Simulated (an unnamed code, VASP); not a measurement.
# InSe (In2Se2 3 layers, AA'): VASP beside the unnamed code, part 2 of 2

Wanted: the spread between two codes on one cell, functional and k mesh. Of the first pair: The structure shown is the start of the unnamed-code relaxation below; VASP solves that cell, so the two are compared at the walk's first step.

VASP 6.6.1 and the unnamed code.

So far: Set-up; the unnamed code: relaxation, PBE with D3(BJ).

## 3. VASP: single point, PBE with D3(BJ), start cell, pair 1

Level of this step: PBE with D3(BJ); plane waves and PAW (Se, In_d) (VASP).

The same cell, functional, mesh and smearing now go to VASP, with its own data sets.

Lines of VASP's logs that name or quote its potential files are left out.

INCAR reads:

```
SYSTEM = InSe
PREC = Accurate
ENCUT = 400
EDIFF = 1E-06
NELM = 120
ISMEAR = -1
SIGMA = 0.05
LREAL = .FALSE.
ALGO = Normal
GGA = PE
IVDW = 12
NBANDS = 70
LORBIT = 11
LWAVE = .FALSE.
LCHARG = .FALSE.
ISIF = 2
LDIPOL = .TRUE.
IDIPOL = 3
DIPOL = 0.5 0.5 0.5
LVHAR = .TRUE.
LASPH = .TRUE.
GGA_COMPAT = .FALSE.
EFERMI = MIDGAP
NELMDL = -8
KPAR = 2
```

POSCAR reads:

```
InSe
1.0
    4.1340000000      0.0000000000      0.0000000000
   -2.0670000000      3.5801490000      0.0000000000
    0.0000000000      0.0000000000     74.2287280000
Se In
6 6
Direct
    0.3333333333      0.6666666667      0.3543102611
    0.3333333333      0.6666666667      0.4235948783
    1.0000000000      0.0000000000      0.4653576847
    1.0000000000      0.0000000000      0.5346423153
    0.3333333333      0.6666666667      0.5764051217
    0.3333333333      0.6666666667      0.6456897389
    1.0000000000      0.0000000000      0.3698225100
    1.0000000000      0.0000000000      0.4080826294
    0.3333333333      0.6666666667      0.4808699403
    0.3333333333      0.6666666667      0.5191300597
    1.0000000000      0.0000000000      0.5919173706
    1.0000000000      0.0000000000      0.6301774900
```

KPOINTS reads:

```
Automatic mesh
0
Gamma
12 12 1
0 0 0
```

Potentials, in the order of the species: Se and In_d (PBE family, release 64).

Command:

```
$ mpirun -np 2 vasp_std
```

Numbers of over 12 decimals in the logs are rounded to 6 here.

The log of the run:

```text
[banner, memory and clock lines left out]
running    2 mpi-ranks, on    1 nodes
 distrk:  each k-point on    1 cores,    2 groups
 distr:  one band on    1 cores,    1 groups

 POSCAR found type information on POSCAR SeIn
 POSCAR found :  2 types and      12 ions
 LDA part: xc-table for (Slater+PW92), standard interpolation
|                                                                             |
|           W    W    AA    RRRRR   N    N  II  N    N   GGGG   !!!           |
|           W    W   A  A   R    R  NN   N  II  NN   N  G    G  !!!           |
|           W    W  A    A  R    R  N N  N  II  N N  N  G       !!!           |
|           W WW W  AAAAAA  RRRRR   N  N N  II  N  N N  G  GGG   !            |
|           WW  WW  A    A  R   R   N   NN  II  N   NN  G    G                |
|           W    W  A    A  R    R  N    N  II  N    N   GGGG   !!!           |
|                                                                             |
|     One of the lattice vectors is very long (>50 A), but AMIN is rather     |
|     large. This can spoil convergence since charge sloshing might occur     |
|     along the long lattice vector. If problems with convergence are         |
|     observed, try to decrease AMIN to a smaller value (e.g. 0.01).          |
|     Note: This warning only applies if the self-consistency cycle is        |
|     used.                                                                   |
|                                                                             |

 POSCAR, INCAR and KPOINTS ok, starting setup
 FFT: planning ... GRIDC
 FFT: planning ... GRID_SOFT
 FFT: planning ... GRID
 WAVECAR not read
 entering main loop
       N       E                     dE             d eps       ncg     rms          rms(c)
DAV:   1     0.917711224158E+03    0.91771E+03   -0.40651E+04  3324   0.109E+03
DAV:   2     0.700261377537E+02   -0.84769E+03   -0.83163E+03  3202   0.307E+02
DAV:   3    -0.390974562675E+02   -0.10912E+03   -0.10801E+03  3328   0.145E+02
DAV:   4    -0.436685065367E+02   -0.45711E+01   -0.45528E+01  3050   0.328E+01
DAV:   5    -0.438457277122E+02   -0.17722E+00   -0.17715E+00  3520   0.613E+00
DAV:   6    -0.438525399561E+02   -0.68122E-02   -0.68119E-02  4262   0.109E+00
DAV:   7    -0.438527092179E+02   -0.16926E-03   -0.16926E-03  4160   0.161E-01
DAV:   8    -0.438527156374E+02   -0.64195E-05   -0.64190E-05  3806   0.292E-02    0.110E+01
DAV:   9    -0.424662000844E+02    0.13865E+01   -0.25091E+00  3474   0.168E+01    0.690E+00
DAV:  10    -0.424517540272E+02    0.14446E-01   -0.19175E+00  3886   0.652E+00    0.161E+00
DAV:  11    -0.424220148505E+02    0.29739E-01   -0.20365E-01  3820   0.406E+00    0.117E+00
DAV:  12    -0.424259986627E+02   -0.39838E-02   -0.41931E-02  3234   0.928E-01    0.420E-01
DAV:  13    -0.424269563216E+02   -0.95766E-03   -0.35322E-03  3908   0.589E-01    0.144E-01
DAV:  14    -0.424274882777E+02   -0.53196E-03   -0.97177E-04  3266   0.154E-01    0.488E-02
[...]
DAV:  20    -0.424277806533E+02   -0.31817E-04   -0.15837E-06  2132   0.442E-03    0.198E-03
DAV:  21    -0.424277968069E+02   -0.16154E-04   -0.43239E-07  1978   0.595E-03    0.142E-03
DAV:  22    -0.424278246112E+02   -0.27804E-04   -0.13091E-06  2108   0.463E-03    0.602E-04
DAV:  23    -0.424278322351E+02   -0.76239E-05   -0.23983E-07  1978   0.158E-03    0.450E-04
DAV:  24    -0.424278364234E+02   -0.41882E-05   -0.77895E-08  1850   0.160E-03    0.331E-04
DAV:  25    -0.424278397167E+02   -0.32933E-05   -0.48078E-08  1842   0.143E-03    0.210E-04
DAV:  26    -0.424278423152E+02   -0.25985E-05   -0.40271E-08  1818   0.675E-04    0.199E-04
DAV:  27    -0.424278431013E+02   -0.78612E-06   -0.11058E-08  1688   0.506E-04
   1 F= -.45558706E+02 E0= -.45558310E+02  d E =-.792790E-03
```

From OUTCAR (step 3):

```text
ion  position               nearest neighbor table
   1  0.333  0.667  0.354-   7 2.65   7 2.65   7 2.65
   2  0.333  0.667  0.424-   8 2.65   8 2.65   8 2.65
   3  0.000  0.000  0.465-   9 2.65   9 2.65   9 2.65
   4  0.000  0.000  0.535-  10 2.65  10 2.65  10 2.65
   5  0.333  0.667  0.576-  11 2.65  11 2.65  11 2.65
   6  0.333  0.667  0.646-  12 2.65  12 2.65  12 2.65
   7  0.000  0.000  0.370-   1 2.65   1 2.65   1 2.65   8 2.84
   8  0.000  0.000  0.408-   2 2.65   2 2.65   2 2.65   7 2.84
   9  0.333  0.667  0.481-   3 2.65   3 2.65   3 2.65  10 2.84
  10  0.333  0.667  0.519-   4 2.65   4 2.65   4 2.65   9 2.84
  11  0.000  0.000  0.592-   5 2.65   5 2.65   5 2.65  12 2.84
  12  0.000  0.000  0.630-   6 2.65   6 2.65   6 2.65  11 2.84

  LATTYP: Found a hexagonal cell.
 ALAT       =     4.1340000000
 C/A-ratio  =    17.9556671505

 Subroutine GETGRP returns: Found 12 space group operations
 (whereof 12 operations were pure point group operations)

The static configuration has the point symmetry D_3h.

 Found     19 irreducible k-points:

   k-points           NKPTS =     19   k-points in BZ     NKDIM =     19   number of bands    NBANDS=     70

   dimension x,y,z NGX =    28 NGY =   28 NGZ =  486
   dimension x,y,z NGXF=    56 NGYF=   56 NGZF=  972

   ENCUT  =  400.0 eV  29.40 Ry    5.42 a.u.   6.74  6.74121.05*2*pi/ulx,y,z

   NELECT =     114.0000    total number of electrons

 k-points in reciprocal lattice and weights: Automatic mesh
   0.00000000  0.00000000  0.00000000       0.007
   0.08333333  0.00000000  0.00000000       0.042
   0.16666667  0.00000000  0.00000000       0.042
   0.25000000  0.00000000  0.00000000       0.042
   0.33333333  0.00000000  0.00000000       0.042
   0.41666667  0.00000000  0.00000000       0.042
   0.50000000  0.00000000  0.00000000       0.021
   0.08333333  0.08333333  0.00000000       0.042
   0.16666667  0.08333333  0.00000000       0.083
[...]
0.33333333  0.25000000  0.00000000       0.083
   0.33333333  0.33333333  0.00000000       0.014

 dipolmoment           0.000000      0.000000      0.000000 electrons x Angstroem

 average (electrostatic) potential at core
       1 -60.3889       2 -60.4310       3 -60.4445       4 -60.4445       5 -60.4310
       6 -60.3889       7-103.4771       8-103.4897       9-103.5068      10-103.5068
      11-103.4897      12-103.4771

 E-fermi :  -2.0969

 k-point     1 :       0.0000    0.0000    0.0000
  band No.  band energies     occupation
    ...
     53      -3.6456      2.00000
     54      -3.6456      2.00000
     55      -3.3685      2.00000
     56      -2.9420      2.00000
     57      -2.3967      1.99503
     58      -2.0020      0.26035
     59      -1.4508      0.00000
     60      -1.1154      0.00000
     61      -0.6029      0.00000
     62      -0.5073      0.00000
    ...

 k-point     2 :       0.0833    0.0000    0.0000
  band No.  band energies     occupation
    ...
     53      -3.7428      2.00000
     54      -3.7129      2.00000
     55      -3.0712      2.00000
     56      -2.7247      1.99999
     57      -2.3119      1.97322
     58      -1.5556      0.00004
     59      -1.2011      0.00000
     60      -0.8983      0.00000
     61      -0.2658      0.00000
     62      -0.1806      0.00000
    ...

 k-point     3 :       0.1667    0.0000    0.0000
  band No.  band energies     occupation
    ...
     53      -3.9278      2.00000
     54      -3.8898      2.00000
     55      -2.8982      2.00000
     56      -2.6451      1.99997
     57      -2.4088      1.99610
     58      -0.8639      0.00000
     59      -0.7058      0.00000
     60      -0.5337      0.00000
     61       0.0951      0.00000
     62       0.2052      0.00000
    ...

 Edisp (eV)   -3.13086

  Total      -0.59477    -0.59477     1.32700     0.00000     0.00000     0.00000
  in kB      -0.86740    -0.86740     1.93525     0.00000     0.00000     0.00000
  external pressure =        0.07 kB  Pullay stress =        0.00 kB

  energy-cutoff  :      400.00
  volume of cell :     1098.61
      direct lattice vectors                 reciprocal lattice vectors
     4.134000000  0.000000000  0.000000000     0.241896468  0.139658992  0.000000000
    -2.067000000  3.580149000  0.000000000     0.000000000  0.279317984  0.000000000
     0.000000000  0.000000000 74.228728000     0.000000000  0.000000000  0.013471873

 POSITION                                       TOTAL-FORCE (eV/Angst)
 -----------------------------------------------------------------------------------
     -0.00000      2.38677     26.30000         0.000000      0.000000     -0.479041
     -0.00000      2.38677     31.44291        -0.000000     -0.000000      0.478049
      0.00000      0.00000     34.54291         0.000000      0.000000     -0.465175
      0.00000      0.00000     39.68582         0.000000      0.000000      0.465175
     -0.00000      2.38677     42.78582        -0.000000     -0.000000     -0.478049
     -0.00000      2.38677     47.92873        -0.000000     -0.000000      0.479041
      0.00000      0.00000     27.45145         0.000000      0.000000      0.637314
      0.00000      0.00000     30.29145         0.000000     -0.000000     -0.594810
     -0.00000      2.38677     35.69436        -0.000000     -0.000000      0.587027
     -0.00000      2.38677     38.53436        -0.000000     -0.000000     -0.587027
      0.00000      0.00000     43.93727         0.000000     -0.000000      0.594810
      0.00000      0.00000     46.77727         0.000000      0.000000     -0.637314
 -----------------------------------------------------------------------------------
    total drift:                               -0.000001      0.000000     -0.000000

  FREE ENERGIE OF THE ION-ELECTRON SYSTEM (eV)
  ---------------------------------------------------
  free  energy   TOTEN  =       -45.5587059035 eV

  energy  without entropy=      -45.5579131132  energy(sigma->0) =      -45.55830951

 vacuum level on the upper side and lower side of the slab         2.991         2.991

 total charge
# of ion       s       p       d       tot
------------------------------------------
    1        1.466   2.347   0.020   3.834
    2        1.469   2.345   0.021   3.835
    3        1.469   2.345   0.021   3.835
    4        1.469   2.345   0.021   3.835
    5        1.469   2.345   0.021   3.835
    6        1.466   2.347   0.020   3.834
    7        0.862   0.645   9.883  11.390
    8        0.863   0.645   9.883  11.391
    9        0.863   0.645   9.883  11.391
   10        0.863   0.645   9.883  11.391
   11        0.863   0.645   9.883  11.391
   12        0.862   0.645   9.883  11.390
--------------------------------------------------
tot         13.986  17.943  59.424  91.353

[... 3 further parts left out ...]
```

## 4. Comparison

Known differences besides the potentials themselves: the unnamed code cuts the interaction across the vacuum, VASP repeats the sheet with a dipole correction (LDIPOL); the data sets hold 174 valence electrons in the unnamed code (on its default PAW (the set named soft_2) files) and 114 in VASP; the cutoff is 420 eV in the unnamed code and 400 eV in VASP. Total energies have different zeros and are not compared.

Forces on 10 of the 12 atoms, those with the largest forces and the largest differences (eV/Å; atoms numbered as in POSCAR):

```
atom       unnamed x, y, z          VASP x, y, z
 Se1  0.000, 0.000, -0.463  0.000, 0.000, -0.479
 Se2   0.000, 0.000, 0.462   0.000, 0.000, 0.478
 Se4   0.000, 0.000, 0.449   0.000, 0.000, 0.465
 Se5  0.000, 0.000, -0.462  0.000, 0.000, -0.478
 In7   0.000, 0.000, 0.623   0.000, 0.000, 0.637
 In8  0.000, 0.000, -0.580  0.000, 0.000, -0.595
 In9   0.000, 0.000, 0.572   0.000, 0.000, 0.587
In10  0.000, 0.000, -0.572  0.000, 0.000, -0.587
In11   0.000, 0.000, 0.580   0.000, 0.000, 0.595
In12  0.000, 0.000, -0.623  0.000, 0.000, -0.637
```

The forces differ by 8.8 meV/Å r.m.s., which is 2.8 % of the r.m.s. force of 0.314 eV/Å (both taken over all components). Where the cell holds vacuum, a pressure given here is an average over it and none of the material.

## 5. The unnamed code: relaxation, PBE with D3(BJ)

This run makes the geometry at which the two programs are then compared.

The structure compared here is the end of the unnamed-code relaxation.

This is the run of step 2 again, met here at its other cell.

## 6. VASP: single point, PBE with D3(BJ), relaxed cell, pair 2

The same cell, functional, mesh and smearing now go to VASP, with its own data sets.

INCAR is that of step 3.

POSCAR reads:

```
InSe
1.0
    4.0303618575      0.0000000000      0.0000000000
   -2.0151809288      3.4903957551      0.0000000000
    0.0000000000      0.0000000000     74.2287283935
Se In
6 6
Direct
    0.3333333333      0.6666666667      0.3507535747
    0.3333333333      0.6666666667      0.4231747120
    1.0000000000      0.0000000000      0.4638336874
    1.0000000000      0.0000000000      0.5361663126
    0.3333333333      0.6666666667      0.5768252880
    0.3333333333      0.6666666667      0.6492464253
    1.0000000000      0.0000000000      0.3681682450
    1.0000000000      0.0000000000      0.4058142368
    0.3333333333      0.6666666667      0.4811823515
    0.3333333333      0.6666666667      0.5188176485
    1.0000000000      0.0000000000      0.5941857632
    1.0000000000      0.0000000000      0.6318317550
```

KPOINTS is that of step 3.

Command:

```
$ mpirun -np 2 vasp_std
```

The log of the run:

```text
[banner, memory and clock lines left out]
running    2 mpi-ranks, on    1 nodes
[...]
LDA part: xc-table for (Slater+PW92), standard interpolation
 [... a notice as in an earlier step ...]

 POSCAR, INCAR and KPOINTS ok, starting setup
[...]
entering main loop
       N       E                     dE             d eps       ncg     rms          rms(c)
DAV:   1     0.919741854047E+03    0.91974E+03   -0.41104E+04  3324   0.110E+03
DAV:   2     0.699207705672E+02   -0.84982E+03   -0.83267E+03  3188   0.309E+02
DAV:   3    -0.393545922143E+02   -0.10928E+03   -0.10830E+03  3336   0.147E+02
DAV:   4    -0.437299693546E+02   -0.43754E+01   -0.43590E+01  3064   0.324E+01
[...]
DAV:  26    -0.425346492318E+02   -0.37453E-05   -0.44000E-08  1814   0.111E-03    0.260E-04
DAV:  27    -0.425346518045E+02   -0.25727E-05   -0.28145E-08  1810   0.103E-03    0.135E-04
DAV:  28    -0.425346525749E+02   -0.77037E-06   -0.12823E-08  1784   0.603E-04
   1 F= -.45785789E+02 E0= -.45785784E+02  d E =-.105740E-04
```

Hardware: 2 MPI ranks of AMD EPYC 9R45 (Zen 5), shared host.

From OUTCAR (step 6):

```text
 Edisp (eV)   -3.25114

  Total      -0.00457    -0.00457    -0.00492     0.00000     0.00000     0.00000
  in kB      -0.00702    -0.00702    -0.00754     0.00000     0.00000     0.00000
  external pressure =       -0.01 kB  Pullay stress =        0.00 kB

 POSITION                                       TOTAL-FORCE (eV/Angst)
 -----------------------------------------------------------------------------------
     -0.00000      2.32693     26.03599         0.000000     -0.000000     -0.014787
     -0.00000      2.32693     31.41172        -0.000000      0.000000      0.015397
      0.00000      0.00000     34.42978        -0.000000     -0.000000     -0.015622
      0.00000      0.00000     39.79894        -0.000000      0.000000      0.015622
     -0.00000      2.32693     42.81701        -0.000000      0.000000     -0.015397
     -0.00000      2.32693     48.19274         0.000000     -0.000000      0.014787
      0.00000      0.00000     27.32866        -0.000000     -0.000000      0.014859
      0.00000      0.00000     30.12307        -0.000000      0.000000     -0.014732
     -0.00000      2.32693     35.71755         0.000000     -0.000000      0.014474
     -0.00000      2.32693     38.51117         0.000000     -0.000000     -0.014474
      0.00000      0.00000     44.10565        -0.000000     -0.000000      0.014732
      0.00000      0.00000     46.90007        -0.000000     -0.000000     -0.014859
 -----------------------------------------------------------------------------------
    total drift:                                0.000001     -0.000001     -0.000000

  FREE ENERGIE OF THE ION-ELECTRON SYSTEM (eV)
  ---------------------------------------------------
  free  energy   TOTEN  =       -45.7857888255 eV

  energy  without entropy=      -45.7857782514  energy(sigma->0) =      -45.78578354

[... 1 part as in an earlier step ...]

[... 2 further parts left out ...]
[key lines of the parts left out:]
E-fermi :  -1.9102
```

## 7. Side by side

What differs besides the data sets and the points named for the pairs above, as far as they apply: the data sets hold 174 valence electrons in the unnamed code (on its default PAW (the set named soft_2) files) and 114 in VASP. Total energies have different zeros and are not compared.

The two programs side by side:

```
              quantity  unnamed  VASP  difference
gap on the k mesh (eV)   0.841  0.830      +0.011
```

The largest component of a force difference here is 15 meV/Å. A gap on the mesh is an upper bound, since the band edges may lie between its points. Where the cell holds vacuum, a pressure given here is an average over it and none of the material.

## 8. Summary of results

- r.m.s. force difference (single point, PBE with D3(BJ), start cell, pair 1): 2.8 % of the r.m.s. force
- difference in gap on the k mesh (single point, PBE with D3(BJ), relaxed cell, pair 2): 0.011 eV
- r.m.s. force difference (single point, PBE with D3(BJ), relaxed cell, pair 2): 8.6 meV/Å

The r.m.s. force difference is 2.8 % of the r.m.s. force (single point, PBE with D3(BJ), start cell, pair 1), within the 3 % picked in this series as the mark of a large difference. The data sets hold unlike numbers of valence electrons (174 in the unnamed code and 114 in VASP), so part of the differences may come from the potentials. Such differences can come from data sets, numerical settings and the points named under the comparisons, not from the functional's error against experiment.

[Lines on the potential files, build, host, timing and source positions are cut from VASP's logs without a mark.]

[Logs are printed without paths, hosts, clocks, repeated set-up lines and the standing remarks that a program may print on its own settings, such as how far it seeks lower states.]

[Hosts, paths, dates, database ids (printed as entryN), source tags and the programs' standing remarks are cut or masked in the printed files.]

[VASP runs that did not converge can be left out without a line of their own.]
